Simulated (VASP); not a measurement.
Input:

```
VN
1.0
    0.00000     2.00111     2.00111
    2.00111     0.00000     2.00111
    2.00111     2.00111     0.00000
V N
1 1
Cartesian
  0.00000   0.00000   0.00000
  2.00111   2.00111   2.00111
```

These are vdW-DF-cx, VASP's PBE PAW potentials (set 64) (plane waves; VASP) values and carry that method's errors. Numerical set-up: 520 eV cut-off, 15×15×15 Γ-centred mesh, first-order Methfessel-Paxton smearing of 0.10 eV, potentials V_sv N.

Give the stress tensor in GPa (positive for a compressed cell).

```
23.82   0.00   0.00
 0.00  23.82   0.00
 0.00   0.00  23.82
```
The pressure is its mean diagonal, 23.82 GPa.

The compound is VN in the rock salt structure, which distorts at low temperature. This cell is one point of a volume scan, at 0.94 of the reference volume. The run is not spin-polarised, so no magnetic state was tried. VASP warned that the highest band is occupied, so more bands are needed.
